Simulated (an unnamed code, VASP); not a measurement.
Two plane-wave programs on Si

```
CELL_PARAMETERS angstrom
3.84753 0.00000 0.00000
-1.92376 3.33205 0.00000
0.00000 0.00000 15.97080
ATOMIC_POSITIONS crystal
Si 0.33333 0.66667 0.27994
Si 0.66667 0.33333 0.25046
```

Alike in both runs: task single point; functional PBE; dispersion D3(BJ); k mesh 9 × 9 × 1; occupations gaussian, width 0.1 eV; no spin polarisation.

|  | VASP | unnamed code |
| --- | --- | --- |
| version | VASP 6.6.1 | unnamed code |
| potentials or method | VASP PAW PBE potentials, release 64 (Si), cutoff 400 eV | scalar-relativistic, plane waves, PAW |
| valence electrons in the cell | 8 | 8 |

|  | VASP | unnamed code | unnamed code less VASP |
| --- | --- | --- | --- |
| gap on the k mesh at the Fermi level (eV) | none | none | - |
| work function, face that differs most (eV) | 4.59 | 4.59 | -0.003 |

A gap of «none» marks a metal or a gap that the smearing closes.

Run times:

|  | VASP | unnamed code |
| --- | --- | --- |
| wall time | not given | 2.3 s |
| run on | 1 core | 1 thread |
| processor | Intel Xeon 6975P-C (Granite Rapids) | Intel Xeon Platinum 8259CL (Skylake/Cascade Lake) |
| launch command | `mpirun -np 1 vasp_std > vasp.out` | `dft run input.yaml --threads 1 --pin off --max-ram 3072MiB --backend cpu --events-out ev --progress --plain --runs-dir out` |

Each run was timed once on a shared host, so it is rough. A time includes anything else that the run computed. The unnamed code was a development build. These times show the scale of the cost.
